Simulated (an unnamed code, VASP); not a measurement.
**SnS2 (1T SnS2 monolayer) in two plane-wave programs**

Aim: how closely do two programs agree when they are given the same cell, functional and k mesh? The structure shown is the end of the unnamed-code relaxation below.

Method: plane waves, with VASP 6.6.1 beside it; PBE, in the unnamed code.

## 1. Set-up

The cell holds 3 atoms: 1 Sn and 2 S. Cell: a = 3.701 Å, b = 3.701 Å, c = 15.820 Å, α = 90.0°, β = 90.0°, γ = 120.0°. As first built, before any earlier steps moved the atoms or strained the cell (in the runner's words): own sheet built from covalent radii; start for a relaxation. Vacuum lies along c.

## 2. The unnamed code: relaxation, PBE

The unnamed code runs on its PAW soft_1 files.

This run makes the geometry at which the two programs are then compared.

input.yaml reads:

```yaml
crystal:
  lattice:
    - [3.7006032267, 0.0, 0.0]
    - [-1.8503016134, 3.2048164037, 0.0]
    - [0.0, 0.0, 15.82]
  atoms:
    - { symbol: Sn, position: [0.0, 0.0, 0.5] }
    - { symbol: S, position: [0.3333333333, 0.6666666667, 0.5934703168] }
    - { symbol: S, position: [0.6666666667, 0.3333333333, 0.4065296832] }
kpoints:
  mp_grid: { grid: [8, 8, 1] }
scf:
  occupations: { method: fermi_dirac, width: 0.05 }
  max_iter: 100
  lower_state_search: "off"
hamiltonian:
  xc: pbe
  pseudopotentials: { kind: paw, paw: { folder: soft_1 } }
relax:
  adjacent_minimum: "off"
  f_tol: 0.01
  max_steps: 60
  cell: { fix: [c, alpha, beta] }
```

Started as:

```console
> dft run input.yaml --threads 4 --pin off --max-ram 10240MiB --backend cpu --events-out ev --progress --plain --runs-dir out
```

Numbers of over 12 decimals in the logs are rounded to 6 here.

Log:

```text
Engine: dft, x86_64-unknown-linux-gnu
Pseudopotentials: kind: paw
Pseudopotential: Sn, paw, valence charge 14, recommended cutoff 420 eV (normal), soft_1/Sn.paw
Pseudopotential: S, paw, valence charge 6, recommended cutoff 420 eV (normal), soft_1/S.paw
Functional definition: PBE
  parameter kappa = 0.804
  parameter beta = 0.066725
  exchange = pbe_x(kappa = kappa, mu = beta*pi^2/3)
  correlation = pbe_c(beta = beta)
Crystal: 3 atoms, lattice volume = 187.621 Å³
Basis set: ecut = 420 eV, 3677 PW (Γ), exchange–correlation on 50×50×216 points (8 copies of the dense FFT grid, shifted against one another)
Bands: 17, of which v1, the nominal top of the filled ones, is band 13 counted from 1 (12 counted from 0)
Symmetry: 12 space group operations
Space group: P-3m1 (ITA 164), of the structure as read, at distance tolerance 5.7e-5 Å
k-points: 10 of 64
Non-local potential: Sn, projectors of the file, l = 0: 2, l = 1: 2, l = 2: 2, l = 3: 1
Non-local potential: S, projectors of the file, l = 0: 2, l = 1: 2, l = 2: 1
PAW form: soft (Blöchl's): semilocal exchange-correlation on the pseudo side does not see the compensation charge
PAW one-centre angular grid: Sn, 590 points (default); XC on 64 Gauss nodes
PAW one-centre angular grid: S, 110 points (default); XC on 64 Gauss nodes
Initial density: superposition of atomic densities (neutral atoms: chi_scale 0, normalization atom)
Initial wavefunctions: pseudopotential atomic-orbital guess
Functional: x = pbe(κ = 0.804, μ = 0.219515), c = pbe(β = 0.066725)
SCF iter   1: F=—  HF=-7830.083802 eV  |F-HF|=—  |Δ(HF+E_count)|=         —  Δρ=2.48e-2  dr2=1.88e0  ethr=3.10e-3  ⟨swp⟩=9.5  Hψ=1256  notcnv=0
preconditioner: auto → none  [insulator: Δε(μ)=2.050 eV  Ē_g=15.534 eV  σ=0.050 eV  W_gap=1.00  n_scr=14 (ndim 8)  ℏωp=13.8 eV  f_vac=0.589  D(μ)=0.00/eV (n_scr^D=0)  ε∞_Penn≈1.8]
SCF iter   2: F=—  HF=-7829.655626 eV  |F-HF|=—  |Δ(HF+E_count)|=   4.28e-1  Δρ=1.18e-2  dr2=4.48e-1  ethr=3.10e-3  ⟨swp⟩=3.9  Hψ=522  notcnv=0
SCF iter   3: F=—  HF=-7829.561862 eV  |F-HF|=—  |Δ(HF+E_count)|=   9.38e-2  Δρ=5.78e-3  dr2=6.24e-2  ethr=1.72e-3  ⟨swp⟩=3.0  Hψ=332  notcnv=0
SCF iter   4: F=—  HF=-7829.554707 eV  |F-HF|=—  |Δ(HF+E_count)|=   7.15e-3  Δρ=2.50e-3  dr2=7.16e-3  ethr=2.40e-4  ⟨swp⟩=2.8  Hψ=274  notcnv=0
SCF iter   5: F=—  HF=-7829.554952 eV  |F-HF|=—  |Δ(HF+E_count)|=   2.44e-4  Δρ=3.58e-4  dr2=1.71e-4  ethr=2.75e-5  ⟨swp⟩=2.2  Hψ=214  notcnv=0
SCF iter   6: F=—  HF=-7829.554989 eV  |F-HF|=—  |Δ(HF+E_count)|=   3.71e-5  Δρ=5.37e-5  dr2=3.01e-6  ethr=6.59e-7  ⟨swp⟩=2.3  Hψ=259  notcnv=0
SCF iter   7: F=—  HF=-7829.555080 eV  |F-HF|=—  |Δ(HF+E_count)|=   9.11e-5  Δρ=1.18e-5  dr2=1.61e-7  ethr=1.16e-8  ⟨swp⟩=2.8  Hψ=315  notcnv=0
SCF iter   8: F=-7829.555080 eV  HF=-7829.555080 eV  |F-HF|=1.82e-9  |Δ(HF+E_count)|=   9.04e-8  Δρ=1.15e-6  dr2=2.78e-9  ethr=3.85e-10  ⟨swp⟩=5.8  Hψ=697  notcnv=0
SCF 1 converged in 8 iterations: F = -7829.555080 eV  dr2 = 2.78e-9
  greatest PAW one-centre occupation: 0.993 electrons in one spin orbital (limit 2), on the Sn atom at site 0 (counted from 0), in its partial waves of l = 2
relax step   1: F+E_penalty+E_count = -7829.55507997 eV  Δ(F+E_penalty+E_count) = +0.000e0 eV  max|allowed force component| = 5.083e-4 eV/Å  Δτ_max = 0.0000 Å  P = +0.009 GPa  Ω = 187.621 Å³  fix = [c, alpha, beta]  reactions: c -0.001 GPa  (8 SCF iters, dr2 threshold 1.00e-7 eV, accepted)
Initial density: handed on by an earlier stage of this run
Initial wavefunctions: pseudopotential atomic-orbital guess (no wavefunctions were taken with the density)
iter 1 solved again at ethr=5.13e-6 eV; its pass at ethr=3.10e-3 eV (dr2=1.33e-3 eV) is discarded
SCF iter   1: F=—  HF=-7829.554992 eV  |F-HF|=—  |Δ(HF+E_count)|=         —  Δρ=3.34e-6  dr2=1.70e-8  ethr=5.13e-6  ⟨swp⟩=3.1  Hψ=1674  notcnv=0
eigensolver tolerance schedule: the retry pair's looser diagonalisation over-reported the residual by 78607.12 of it (diagonalisation noise at an unbounded share of the residual, at the tolerance the schedule requests for it); recorded, not acted on — ethr = c·dr2/N_el stays at c = 1.0e-1
preconditioner: auto → none  [insulator: Δε(μ)=1.572 eV  Ē_g=15.887 eV  σ=0.050 eV  W_gap=1.00  n_scr=14 (ndim 8)  ℏωp=13.8 eV  f_vac=0.599  D(μ)=0.00/eV (n_scr^D=0)  ε∞_Penn≈1.8]
SCF iter   2: F=—  HF=-7829.555080 eV  |F-HF|=—  |Δ(HF+E_count)|=   8.83e-5  Δρ=3.02e-6  dr2=2.10e-8  ethr=6.53e-11  ⟨swp⟩=4.5  Hψ=583  notcnv=0
SCF iter   3: F=—  HF=-7829.555080 eV  |F-HF|=—  |Δ(HF+E_count)|=   8.40e-9  Δρ=1.47e-6  dr2=2.88e-9  ethr=6.53e-11  ⟨swp⟩=2.5  Hψ=298  notcnv=0
SCF iter   4: F=—  HF=-7829.555080 eV  |F-HF|=—  |Δ(HF+E_count)|=   1.15e-9  Δρ=9.46e-7  dr2=1.39e-9  ethr=1.11e-11  ⟨swp⟩=2.1  Hψ=301  notcnv=0
SCF iter   5: F=—  HF=-7829.555080 eV  |F-HF|=—  |Δ(HF+E_count)|=  7.60e-10  Δρ=1.06e-7  dr2=4.50e-11  ethr=5.37e-12  ⟨swp⟩=2.0  Hψ=296  notcnv=0
SCF iter   6: F=-7829.555080 eV  HF=-7829.555080 eV  |F-HF|=6.37e-12  |Δ(HF+E_count)|=  8.19e-12  Δρ=2.58e-8  dr2=9.55e-13  ethr=1.00e-12  ⟨swp⟩=7.7  Hψ=891  notcnv=0
SCF 2 converged in 6 iterations: F = -7829.555080 eV  dr2 = 9.55e-13
relax step   2: F+E_penalty+E_count = -7829.55507997 eV  Δ(F+E_penalty+E_count) = -1.204e-9 eV  max|allowed force component| = 5.021e-4 eV/Å  Δτ_max = 0.0000 Å  P = +0.009 GPa  Ω = 187.621 Å³  fix = [c, alpha, beta]  reactions: c -0.001 GPa  stress off target by 1.38e-2 GPa on what of the cell is left free  SCF on the basis re-selected at this cell (its energy is not comparable with the rows above)  (6 SCF iters)
basis re-selected at this cell: Δ(F+E_penalty+E_count) = -1.204e-9 eV, ΔP = +0.000 GPa vs the last step (what re-selecting the basis moved, of the pressure what is left beyond the Pulay correction that the steps carried, after the strain that the cell walked since its last selection, with what the two solves' SCF thresholds leave and, on support functions, any second-order correction that the steps lacked; it is no m [...]
SCF converged after 6 iterations
Free energy (F): -7829.555080 eV
Harris-Foulkes:  -7829.555080 eV  (|F-HF|=6.37e-12)
Internal energy: -7829.555080 eV  (E = F + TS)
E sigma→0 (E₀):  -7829.555080 eV
Entropy (-TS):   -0.000000 eV (-0.000 meV/atom)
Fermi energy:    -1.243807 eV
--- Per-component energies (eV) ---
  E_band       = -334.712158
  E_kinetic    = 377.752599
  E_local      = -8975.719757  (includes V_loc(G=0)·N_el)
  E_nonlocal   = 214.186630
  E_hartree    = 4319.382357
  E_xc         = -301.755385
  E_vxc        = -243.287263  (∫ρ·V_xc dr)
  E_paw        = -5589.032852  (= ΣΔE_a)
  E_vpaw       = -346.409295  (= ΣTr[D̂ρ^β])
  E_aug_tail   = 0.000294  (compensation charges beyond the density's cutoff)
  E_ewald      = 2125.631034
  E_smearing   = -0.000000  (= −TS)
  E_closure    = -0.000000  (closes the sum)
  Σ components = -7829.555080   (vs F -7829.555080, Δ=0.00e0)
--- Forces (eV/Å), atoms counted from 1 ---
  atom   1  Sn    -0.00000000     0.00000000     0.00000000
  atom   2  S      0.00000000    -0.00000000    -0.00050212
  atom   3  S     -0.00000000     0.00000000     0.00050212
  max |Σ_I F_I| component: 3.70e-17 eV/Å
--- Stress (GPa, compression-positive) ---
        0.013766      -0.000000      -0.000000
       -0.000000       0.013766      -0.000000
       -0.000000      -0.000000      -0.001190
  P = ⅓ Tr σ = 0.0088 GPa (0.088 kbar)
--- Relaxed structure (1 steps of the walk, 1 accepted, 1 SCFs on fresh bases) ---
  F+E_penalty+E_count = -7829.55507997 eV   max|allowed force component| = 5.021e-4 eV/Å   (the final SCF, on the basis selected at the relaxed cell)
  cell:  # Å, volume = 187.6213 Å³
    - [3.700603, 2.886745229357941e-11, 0.0]
    - [-1.850302, 3.204816, 0.0]
    - [0.0, 0.0, 15.82]
  atoms:
    - { symbol: Sn, position: [0.0, 0.0, 0.500000] }
    - { symbol: S, position: [0.333333, 0.666667, 0.5934703168] }
    - { symbol: S, position: [0.666667, 0.333333, 0.4065296832] }
```

Wall time 1 s (4 threads of Intel Xeon Platinum 8375C at 2.90GHz (Ice Lake), shared host); peak memory 0.48 GiB.

## 3. VASP: single point, PBE

The same cell, functional, mesh and smearing now go to VASP, with its own data sets.

Lines of VASP's logs that name or quote its potential files are left out.

INCAR reads:

```
SYSTEM = SnS2
PREC = Accurate
ENCUT = 500
EDIFF = 1E-06
NELM = 120
ISMEAR = -1
SIGMA = 0.05
LREAL = .FALSE.
ALGO = Normal
GGA = PE
NBANDS = 19
LORBIT = 11
LWAVE = .FALSE.
LCHARG = .FALSE.
ISIF = 2
LASPH = .TRUE.
GGA_COMPAT = .FALSE.
EFERMI = MIDGAP
```

POSCAR reads:

```
SnS2
1.0
    3.7006032267      0.0000000000      0.0000000000
   -1.8503016134      3.2048164037      0.0000000000
    0.0000000000      0.0000000000     15.8200000000
Sn S
1 2
Direct
    0.0000000000      0.0000000000      0.5000000000
    0.3333333333      0.6666666667      0.5934703168
    0.6666666667      0.3333333333      0.4065296832
```

KPOINTS reads:

```
Automatic mesh
0
Gamma
8 8 1
0 0 0
```

Potentials, in the order of the species: Sn_d and S (PBE family, release 64).

Started as:

```console
> mpirun -np 1 vasp_std
```

Log:

```text
[banner, memory and clock lines left out]
running    1 mpi-ranks, on    1 nodes
 distrk:  each k-point on    1 cores,    1 groups
 distr:  one band on    1 cores,    1 groups

 POSCAR found type information on POSCAR SnS
 POSCAR found :  2 types and       3 ions
 LDA part: xc-table for (Slater+PW92), standard interpolation
 POSCAR, INCAR and KPOINTS ok, starting setup
 FFT: planning ... GRIDC
 FFT: planning ... GRID_SOFT
 FFT: planning ... GRID
 WAVECAR not read
 entering main loop
       N       E                     dE             d eps       ncg     rms          rms(c)
DAV:   1     0.207994649080E+03    0.20799E+03   -0.11514E+04   380   0.117E+03
DAV:   2     0.101126812075E+02   -0.19788E+03   -0.19333E+03   483   0.268E+02
DAV:   3    -0.129074714973E+02   -0.23020E+02   -0.22919E+02   468   0.107E+02
DAV:   4    -0.137162961323E+02   -0.80882E+00   -0.80779E+00   540   0.239E+01
DAV:   5    -0.137357091738E+02   -0.19413E-01   -0.19412E-01   556   0.341E+00    0.819E+00
DAV:   6    -0.132365154833E+02    0.49919E+00   -0.11230E+00   573   0.112E+01    0.598E+00
DAV:   7    -0.132218097965E+02    0.14706E-01   -0.42629E-01   513   0.423E+00    0.104E+00
DAV:   8    -0.132127177119E+02    0.90921E-02   -0.61298E-02   527   0.246E+00    0.656E-01
DAV:   9    -0.132132130527E+02   -0.49534E-03   -0.42254E-03   419   0.451E-01    0.139E-01
DAV:  10    -0.132132281558E+02   -0.15103E-04   -0.49547E-04   564   0.212E-01    0.883E-02
DAV:  11    -0.132132982739E+02   -0.70118E-04   -0.11648E-04   412   0.690E-02    0.196E-02
DAV:  12    -0.132133149448E+02   -0.16671E-04   -0.57989E-06   508   0.192E-02    0.208E-02
DAV:  13    -0.132133628938E+02   -0.47949E-04   -0.11944E-05   389   0.212E-02    0.995E-03
DAV:  14    -0.132133727422E+02   -0.98484E-05   -0.80640E-07   452   0.659E-03    0.437E-03
DAV:  15    -0.132134270291E+02   -0.54287E-04   -0.63676E-06   403   0.126E-02    0.101E-02
DAV:  16    -0.132134321573E+02   -0.51282E-05   -0.64024E-07   428   0.543E-03    0.532E-03
DAV:  17    -0.132134411751E+02   -0.90178E-05   -0.46188E-07   376   0.420E-03    0.318E-03
DAV:  18    -0.132134438466E+02   -0.26715E-05   -0.43155E-08   396   0.132E-03    0.193E-03
DAV:  19    -0.132134462726E+02   -0.24260E-05   -0.45498E-08   357   0.104E-03    0.588E-04
DAV:  20    -0.132134469220E+02   -0.64940E-06   -0.99822E-09   356   0.541E-04
   1 F= -.13213447E+02 E0= -.13213447E+02  d E =-.401415E-07
```

Parts of OUTCAR (step 3):

```text
ion  position               nearest neighbor table
   1  0.000  0.000  0.500-   2 2.60   3 2.60   3 2.60   2 2.60   3 2.60   2 2.60
   2  0.333  0.667  0.593-   1 2.60   1 2.60   1 2.60
   3  0.667  0.333  0.407-   1 2.60   1 2.60   1 2.60

  LATTYP: Found a hexagonal cell.
 ALAT       =     3.7006032267
 C/A-ratio  =     4.2749787078

 Subroutine GETGRP returns: Found 12 space group operations
 (whereof 12 operations were pure point group operations)

The static configuration has the point symmetry D_3d.

 Found     10 irreducible k-points:

   k-points           NKPTS =     10   k-points in BZ     NKDIM =     10   number of bands    NBANDS=     19

   dimension x,y,z NGX =    28 NGY =   28 NGZ =  120
   dimension x,y,z NGXF=    56 NGYF=   56 NGZF=  240

   ENCUT  =  500.0 eV  36.75 Ry    6.06 a.u.   6.75  6.75 28.84*2*pi/ulx,y,z

   NELECT =      26.0000    total number of electrons

 k-points in reciprocal lattice and weights: Automatic mesh
   0.00000000  0.00000000  0.00000000       0.016
   0.12500000  0.00000000  0.00000000       0.094
   0.25000000  0.00000000  0.00000000       0.094
   0.37500000  0.00000000  0.00000000       0.094
   0.50000000  0.00000000  0.00000000       0.047
   0.12500000  0.12500000  0.00000000       0.094
   0.25000000  0.12500000  0.00000000       0.188
   0.37500000  0.12500000  0.00000000       0.188
   0.25000000  0.25000000  0.00000000       0.094
   0.37500000  0.25000000  0.00000000       0.094

 average (electrostatic) potential at core
       1-109.0428       2 -92.9507       3 -92.9507

 E-fermi :  -1.9061

 k-point     1 :       0.0000    0.0000    0.0000
  band No.  band energies     occupation
    ...
      9      -3.4689      2.00000
     10      -3.1853      2.00000
     11      -3.1853      2.00000
     12      -2.8172      2.00000
     13      -2.8172      2.00000
     14      -0.3853      0.00000
     15       1.0853      0.00000
     16       2.6970      0.00000
     17       2.6970      0.00000
     18       3.6175      0.00000
    ...

 k-point     2 :       0.1250    0.0000    0.0000
  band No.  band energies     occupation
    ...
      9      -4.2391      2.00000
     10      -3.6066      2.00000
     11      -3.4055      2.00000
     12      -3.3936      2.00000
     13      -2.7183      2.00000
     14       0.0929      0.00000
     15       1.7559      0.00000
     16       2.6139      0.00000
     17       3.0482      0.00000
     18       3.9347      0.00000
    ...

 k-point     3 :       0.2500    0.0000    0.0000
  band No.  band energies     occupation
    ...
      9      -5.6337      2.00000
     10      -4.3324      2.00000
     11      -4.2388      2.00000
     12      -3.2476      2.00000
     13      -2.7741      2.00000
     14      -0.1736      0.00000
     15       2.1778      0.00000
     16       3.4952      0.00000
     17       3.6569      0.00000
     18       4.2854      0.00000
    ...

  Total       -0.0424589     -0.0424589     -0.0439952      0.0000000      0.0000000      0.0000000
  in kB       -0.3625748     -0.3625748     -0.3756937      0.0000000      0.0000000      0.0000000
  external PRESSURE =      -0.3669478 kB  Pullay stress =       0.0000000 kB

  energy-cutoff  :      500.00
  volume of cell :      187.62
      direct lattice vectors                 reciprocal lattice vectors
     3.700603227  0.000000000  0.000000000     0.270226214  0.156015177  0.000000000
    -1.850301613  3.204816404  0.000000000     0.000000000  0.312030355  0.000000000
     0.000000000  0.000000000 15.820000000     0.000000000  0.000000000  0.063211125

 POSITION                                       TOTAL-FORCE (eV/Angst)
 -----------------------------------------------------------------------------------
      0.00000      0.00000      7.91000        -0.000000      0.000000      0.000000
     -0.00000      2.13654      9.38870         0.000000      0.000000     -0.006557
      1.85030      1.06827      6.43130        -0.000000     -0.000000      0.006557
 -----------------------------------------------------------------------------------
    total drift:                               -0.000000     -0.000000      0.000000

  FREE ENERGIE OF THE ION-ELECTRON SYSTEM (eV)
  ---------------------------------------------------
  free  energy   TOTEN  =       -13.2134469220 eV

  energy  without entropy=      -13.2134468819  energy(sigma->0) =      -13.21344690

 total charge
# of ion       s       p       d       tot
------------------------------------------
    1        1.020   1.008  10.129  12.157
    2        1.364   2.328   0.000   3.691
    3        1.364   2.328   0.000   3.691
--------------------------------------------------
tot          3.748   5.663  10.129  19.540

[... 3 further parts left out ...]
```

## 4. Differences

Known differences besides the potentials themselves: the cutoff is 420 eV in the unnamed code and 500 eV in VASP; the unnamed code's pressure holds a Pulay correction, VASP's none. Total energies have different zeros and are not compared.

Compared:

```
              quantity  unnamed  VASP  difference
        pressure (GPa)    0.01  -0.04       +0.05
gap on the k mesh (eV)   1.572  1.572       0.000
```

The largest component of a force difference here is 6 meV/Å. A gap on the mesh is an upper bound, since the band edges may lie between its points. Where the cell holds vacuum, a pressure given here is an average over it and none of the material.

## 5. What came out

```json
{
  "difference in gap on the k mesh (single point, PBE)": "1.9e-4 eV"
}
```

In words: The difference in gap on the k mesh is 1.9e-4 eV (single point, PBE), within the 0.08 eV picked in this series as the mark of a large difference. Such differences can come from data sets, numerical settings and the points named under the comparisons, not from the functional's error against experiment.

[Lines on the potential files, build, host, timing and source positions are cut from VASP's logs without a mark.]

[Logs are printed without paths, hosts, clocks, repeated set-up lines and the standing remarks that a program may print on its own settings, such as how far it seeks lower states.]

[Hosts, paths, dates, database ids (printed as entryN), source tags and the programs' standing remarks are cut or masked in the printed files.]

[VASP runs that did not converge can be left out without a line of their own.]
